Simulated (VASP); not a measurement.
These are LDA (Ceperley-Alder, Perdew-Zunger), VASP's LDA PAW potentials (set 64) (plane waves; VASP) values and carry that method's errors.

A VASP calculation is set up with these files.

**INCAR**
```
SYSTEM = PtTe2
PREC = Accurate
ENCUT = 500
EDIFF = 1E-6
NELM = 100
ALGO = Normal
LREAL = .FALSE.
LASPH = .TRUE.
ISMEAR = 1
SIGMA = 0.1
LMAXMIX = 6
LWAVE = .FALSE.
LCHARG = .FALSE.
IBRION = 2
ISIF = 3
NSW = 40
EDIFFG = -0.02
```

POSCAR:
```
PtTe2
1
    2.0111550363    -3.4834223298    -0.0000000000
    2.0111550363     3.4834223298    -0.0000000000
   -0.0000000000    -0.0000000000     5.0870847845
Te Pt
2 1
Direct
  0.3333330000   0.6666670000   0.2637578488
  0.6666670000   0.3333330000   0.7362421512
  0.0000000000   1.0000000000   0.0000000000
```

**KPOINTS**
```
Automatic mesh
0
Gamma
9 9 6
0 0 0
```

POTCAR, in this order: Te Pt (LDA.64 set). Program: vasp_std.

The resulting files:

### OSZICAR
```
       N       E                     dE             d eps       ncg     rms          rms(c)
DAV:   1     0.104971049955E+03    0.10497E+03   -0.91956E+03  1876   0.121E+03
DAV:   2    -0.124670113155E+02   -0.11744E+03   -0.11511E+03  2449   0.215E+02
DAV:   3    -0.167830542513E+02   -0.43160E+01   -0.42775E+01  2231   0.442E+01
DAV:   4    -0.168383666760E+02   -0.55312E-01   -0.55298E-01  2498   0.549E+00
DAV:   5    -0.168392001946E+02   -0.83352E-03   -0.83351E-03  2322   0.558E-01    0.140E+01
DAV:   6    -0.165328944676E+02    0.30631E+00   -0.23016E+00  1916   0.140E+01    0.896E+00
DAV:   7    -0.164262310321E+02    0.10666E+00   -0.60941E-01  1895   0.799E+00    0.380E+00
DAV:   8    -0.163930189224E+02    0.33212E-01   -0.79420E-02  2049   0.249E+00    0.958E-01
DAV:   9    -0.163909368204E+02    0.20821E-02   -0.92510E-03  2070   0.848E-01    0.495E-01
DAV:  10    -0.163908414339E+02    0.95387E-04   -0.14766E-03  2168   0.281E-01    0.100E-01
DAV:  11    -0.163908014695E+02    0.39964E-04   -0.28144E-04  2063   0.142E-01    0.365E-02
DAV:  12    -0.163908040062E+02   -0.25367E-05   -0.16488E-05  2175   0.289E-02    0.363E-02
DAV:  13    -0.163908022626E+02    0.17436E-05   -0.29382E-06  1472   0.133E-02    0.904E-03
DAV:  14    -0.163908017018E+02    0.56080E-06   -0.25312E-06  1151   0.138E-02
   1 F= -.16390802E+02 E0= -.16391014E+02  d E =-.163908E+02
```

**OUTCAR**
```
------------------------ aborting loop because EDIFF is reached ----------------------------------------
  FORCE on cell =-STRESS in cart. coord.  units (eV):
  Direction    XX          YY          ZZ          XY          YZ          ZX
  --------------------------------------------------------------------------------------
  Total       -0.0230738     -0.0230738     -0.0351413     -0.0000000      0.0000000     -0.0000000
  in kB       -0.5186554     -0.5186553     -0.7899111     -0.0000000      0.0000000     -0.0000000
  external PRESSURE =      -0.6090739 kB  Pullay stress =       0.0000000 kB
  volume of cell :       71.28
      direct lattice vectors                 reciprocal lattice vectors
     2.011155036 -3.483422330  0.000000000     0.248613355 -0.143537003  0.000000000
     2.011155036  3.483422330  0.000000000     0.248613355  0.143537003  0.000000000
     0.000000000  0.000000000  5.087084785     0.000000000  0.000000000  0.196576240
  FREE ENERGIE OF THE ION-ELECTRON SYSTEM (eV)
  ---------------------------------------------------
  free  energy   TOTEN  =       -16.3908017018 eV

  energy  without entropy=      -16.3914371520  energy(sigma->0) =      -16.39101352

 reached required accuracy - stopping structural energy minimisation
```
(Selected blocks of OUTCAR.)

The compound is PtTe2 in the 1T layered structure. It was relaxed first.
